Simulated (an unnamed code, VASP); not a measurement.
# In2O in two plane-wave programs

Wanted: the spread between two codes on one cell, functional and k mesh. The cell is generated by rule, not measured, and may not be a known phase. The cell is taken from a series of runs on this material, whose earlier steps may have relaxed, scaled, displaced or heated it; both programs get it as it stands.

Method: plane waves, with VASP 6.6.1 beside it; PBEsol, in the unnamed code.

The structure was built from a prototype and need not be the compound's stable phase.

## (1) Starting point

Symmetry: Pn-3m, No. 224, cubic system. Conventional cell: a = 5.024 Å, b = 5.024 Å, c = 5.024 Å, α = 90.00°, β = 90.00°, γ = 90.00°. Nearest to O lie 4 In at 2.18 Å. Nearest to In lie 2 O at 2.18 Å. Farther neighbours and most contacts between anions are not listed.

As a file:

```cif
data_structure
_symmetry_space_group_name_H-M 'Pn-3m:1'
_symmetry_Int_Tables_number 224
_cell_length_a 5.0239
_cell_length_b 5.0239
_cell_length_c 5.0239
_cell_angle_alpha 90.000
_cell_angle_beta 90.000
_cell_angle_gamma 90.000
_cell_volume 126.80
loop_
_atom_site_label
_atom_site_type_symbol
_atom_site_symmetry_multiplicity
_atom_site_Wyckoff_symbol
_atom_site_fract_x
_atom_site_fract_y
_atom_site_fract_z
_atom_site_occupancy
O1 O 2 a 0.00000 0.00000 0.00000 1
In1 In 4 b 0.25000 0.25000 0.25000 1
```

## (2) the unnamed code: zone-centre phonons, PBEsol

The unnamed code runs on its default PAW (the set named soft_2) files.

Second derivatives magnify differences that forces hide, and they need a tight electronic threshold.

Contents of input.yaml:

```yaml
crystal:
  lattice:
    - [5.0239327562, 0.0, 0.0]
    - [0.0, 5.0239327562, 0.0]
    - [0.0, 0.0, 5.0239327562]
  atoms:
    - { symbol: O, position: [0.0, 0.0, 0.0] }
    - { symbol: O, position: [0.5, 0.5, 0.5] }
    - { symbol: In, position: [0.25, 0.25, 0.25] }
    - { symbol: In, position: [0.75, 0.75, 0.25] }
    - { symbol: In, position: [0.75, 0.25, 0.75] }
    - { symbol: In, position: [0.25, 0.75, 0.75] }
kpoints:
  mp_grid: { grid: [8, 8, 8] }
hamiltonian:
  xc: pbesol
scf:
  occupations: { method: methfessel_paxton, width: 0.2 }
output:
  eigenvalues: true
phonons:
  method: dfpt
```

Launch:

```console
dft run input.yaml --threads 8 --pin off --max-ram 14336MiB --backend cpu --events-out ev --progress --plain --runs-dir out
```

Numbers of over 12 decimals in the logs are rounded to 6 here.

Log:

```text
Engine: dft, x86_64-unknown-linux-gnu
Pseudopotentials: kind: paw
Pseudopotential: O, paw, valence charge 6, recommended cutoff 420 eV (normal), O.paw
Pseudopotential: In, paw, valence charge 13, recommended cutoff 420 eV (normal), In.paw
Functional definition: PBEsol
  exchange = pbesol_x
  correlation = pbesol_c
Crystal: 6 atoms, lattice volume = 126.804 Å³
Basis set: ecut = 420 eV, 2517 PW (Γ), exchange–correlation on 72×72×72 points (8 copies of the dense FFT grid, shifted against one another)
Bands: 39, of which v1, the nominal top of the filled ones, is band 32 counted from 1 (31 counted from 0)
Symmetry: 48 space group operations
k-points: 150 of 512 (irreducible under 2 space group operations, time reversal used)
Non-local potential: O, projectors of the file, l = 0: 2, l = 1: 2, l = 2: 1
Non-local potential: In, projectors of the file, l = 0: 2, l = 1: 2, l = 2: 2, l = 3: 2
PAW form: soft (Blöchl's): semilocal exchange-correlation on the pseudo side does not see the compensation charge
PAW frozen core: O, regenerated for the run's functional, and the local potential with it (the file was generated under x = pbe(κ = 0.804, μ = 0.219515), c = pbe(β = 0.066725))
PAW frozen core: In, regenerated for the run's functional, and the local potential with it (the file was generated under x = pbe(κ = 0.804, μ = 0.219515), c = pbe(β = 0.066725))
PAW one-centre angular grid: O, 110 points (default); XC on 64 Gauss nodes
PAW one-centre angular grid: In, 590 points (default); XC on 64 Gauss nodes
Initial density: superposition of atomic densities (neutral atoms: chi_scale 0, normalization atom), corrected by the library's trained network
Initial wavefunctions: pseudopotential atomic-orbital guess
Functional: x = pbesol(κ = 0.804, μ = 0.123457), c = pbesol(β = 0.046)
SCF iter   1: F=—  HF=-23220.107167 eV  |F-HF|=—  |Δ(HF+E_count)|=         —  Δρ=1.05e-2  dr2=1.05e-1  ethr=1.77e-3  ⟨swp⟩=7.0  Hψ=24318  notcnv=0
preconditioner: auto → Kerker (q_TF=auto, 2.434 Å⁻¹)  [metal: Δε(μ)=0.031 eV  Ē_g=14.279 eV  σ=0.200 eV  W_gap=0.13  n_scr=26 (ndim 8)  ℏωp=26.4 eV  f_vac=0.000  D(μ)=2.59/eV (n_scr^D=18)]
SCF iter   2: F=—  HF=-23220.084529 eV  |F-HF|=—  |Δ(HF+E_count)|=   2.26e-2  S|Δr|=    0.00e0  Δρ=4.43e-3  dr2=1.99e-2  ethr=1.64e-4  ⟨swp⟩=2.0  Hψ=11790  notcnv=0
SCF iter   3: F=—  HF=-23220.081403 eV  |F-HF|=—  |Δ(HF+E_count)|=   3.13e-3  S|Δr|=    0.00e0  Δρ=1.16e-3  dr2=1.60e-3  ethr=3.11e-5  ⟨swp⟩=3.0  Hψ=10842  notcnv=0
SCF iter   4: F=—  HF=-23220.081310 eV  |F-HF|=—  |Δ(HF+E_count)|=   9.34e-5  S|Δr|=    0.00e0  Δρ=1.70e-4  dr2=4.02e-5  ethr=2.50e-6  ⟨swp⟩=1.2  Hψ=6542  notcnv=0
SCF iter   5: F=—  HF=-23220.081314 eV  |F-HF|=—  |Δ(HF+E_count)|=   4.69e-6  S|Δr|=    0.00e0  Δρ=3.82e-5  dr2=1.68e-6  ethr=6.28e-8  ⟨swp⟩=2.2  Hψ=10467  notcnv=0
SCF iter   6: F=—  HF=-23220.081315 eV  |F-HF|=—  |Δ(HF+E_count)|=   9.75e-7  S|Δr|=    0.00e0  Δρ=9.74e-6  dr2=1.74e-7  ethr=2.62e-9  ⟨swp⟩=2.4  Hψ=10310  notcnv=0
SCF iter   7: F=—  HF=-23220.081315 eV  |F-HF|=—  |Δ(HF+E_count)|=   3.91e-8  S|Δr|=    0.00e0  Δρ=2.76e-6  dr2=1.18e-8  ethr=2.72e-10  ⟨swp⟩=2.4  Hψ=8774  notcnv=0
SCF iter   8: F=—  HF=-23220.081315 eV  |F-HF|=—  |Δ(HF+E_count)|=   1.16e-9  S|Δr|=    0.00e0  Δρ=7.51e-7  dr2=9.18e-10  ethr=1.84e-11  ⟨swp⟩=2.4  Hψ=10289  notcnv=0
SCF iter   9: F=—  HF=-23220.081315 eV  |F-HF|=—  |Δ(HF+E_count)|=  1.38e-10  S|Δr|=    0.00e0  Δρ=1.35e-7  dr2=3.06e-11  ethr=1.44e-12  ⟨swp⟩=2.0  Hψ=10076  notcnv=0
SCF iter  10: F=-23220.081315 eV  HF=-23220.081315 eV  |F-HF|=3.64e-12  |Δ(HF+E_count)|=  3.64e-12  S|Δr|=    0.00e0  Δρ=3.52e-8  dr2=2.79e-12  ethr=1.00e-12  ⟨swp⟩=9.8  Hψ=26336  notcnv=0
SCF 1 converged in 10 iterations: F = -23220.081315 eV  dr2 = 2.79e-12
  greatest PAW one-centre occupation: 0.986 electrons in one spin orbital (limit 2), on the In atom at site 3 (counted from 0), in its partial waves of l = 2
DFPT response loops at Γ: preconditioner auto → Kerker (q_TF=auto, 2.434 Å⁻¹) (partly filled bands, converged f_vac=0.000); β = 1.00, the filter's whole step (`scf.mixing.beta` (0.50) is not read by the response loops under this deck's `scf.mixing.preconditioner`; to damp them name `kerker` or `kerker_dos`, under which they read `scf.mixing.beta`, and type it under 1.00, their step now; both keys bind the ground state too); Broyden in place of MSR1
SCF converged after 10 iterations
Stability not checked: this state was not tested for a lower state beside it, because cold or Methfessel-Paxton smearing, or corrected tetrahedra, fill the levels in a way that the test cannot read (fill_not_monotonic; see scf.lower_state_search)
Free energy (F): -23220.081315 eV
Harris-Foulkes:  -23220.081315 eV  (|F-HF|=3.64e-12)
Internal energy: -23220.089060 eV  (E = F + TS)
E sigma→0 (E₀):  -23220.083252 eV
Entropy (-TS):   0.007744 eV (1.291 meV/atom)
Fermi energy:    8.846321 eV
Step filling:    the computed levels leave a gap of 0.0000 eV = 0.0 smearing widths at the electron count; against every level under it full and every level over it empty, smearing changes F+E_penalty+E_count by -0.736 meV and its σ→0 estimate by -2.672 meV
--- Per-component energies (eV) ---
  E_band       = -163.598250
  E_kinetic    = 1318.491186
  E_local      = -5409.655601  (includes V_loc(G=0)·N_el)
  E_nonlocal   = 1574.548197
  E_hartree    = 2109.865781
  E_xc         = -995.265216
  E_vxc        = -580.900799  (∫ρ·V_xc dr)
  E_paw        = -16643.297020  (= ΣΔE_a)
  E_vpaw       = -1285.817587  (= ΣTr[D̂ρ^β])
  E_aug_tail   = 0.004834  (compensation charges beyond the density's cutoff)
  E_ewald      = -5175.795405
  E_core_change = 1.014186  (= ΣΔE_core)
  E_smearing   = 0.007744  (= −TS)
  E_closure    = -0.000000  (closes the sum)
  Σ components = -23220.081315   (vs F -23220.081315, Δ=0.00e0)
--- Band table (eV; the first three rows and the last of 150) ---
  k-point 0: bands = [... 28 lower, 3.9810, 7.0398, 7.0398, 10.2000, 10.2000, 10.2000, 12.3530, 12.3530, ... 3 higher]
  k-point 1: bands = [... 28 lower, 4.2981, 7.1549, 7.2714, 10.0001, 10.1113, 10.1113, 11.7973, 12.2075, ... 3 higher]
  k-point 2: bands = [... 28 lower, 4.9540, 7.4958, 7.5365, 9.9080, 9.9080, 9.9297, 10.7599, 11.9247, ... 3 higher]
  k-point 149: bands = [... 28 lower, 8.0979, 8.1364, 8.1364, 8.1364, 8.5423, 8.5423, 8.5423, 10.9316, ... 3 higher]
--- Phonons (Γ-DFPT): 2 representative perturbations + reference, on 150 of 512 k-points (Σ response iterations 8) ---
  k mesh reduced under 2 symmetry operations, with k and −k counted as one. Each operation leaves every solved perturbation unchanged. A smaller set is not used because it would not reduce the number of displacements times k-points to solve
  ASR residual: 1.002e-5 → 0.000e0 eV/Å²; symmetrization residual: 2.550e-6 eV/Å²
  ASR residual per site (eV/Å²): 6.84e-6 6.84e-6 1.00e-5 1.00e-5 1.00e-5 1.00e-5
  Γ frequencies (cm⁻¹): -86.65 -86.65 -86.65 -80.65 -80.65 -80.65 -79.78 -79.78 0.00 0.00 0.00 179.08 179.08 179.08 215.06 314.06 314.06 314.06
  non-analytic LO–TO correction: not included (Born effective charges unavailable; polar crystals: no LO–TO splitting at Γ)
```

Run time: 28 s. Hardware: 8 threads of Intel Xeon Platinum 8488C (Sapphire Rapids), shared host; peak memory 2.8 GiB.

(Part 1 of 2 ends here.)

[Lines on the potential files, build, host, timing and source positions are cut from VASP's logs without a mark.]

[Logs are printed without paths, hosts, clocks, repeated set-up lines and the standing remarks that a program may print on its own settings, such as how far it seeks lower states.]

[Hosts, paths, dates, database ids (printed as entryN), source tags and the programs' standing remarks are cut or masked in the printed files.]

[VASP runs that did not converge can be left out without a line of their own.]
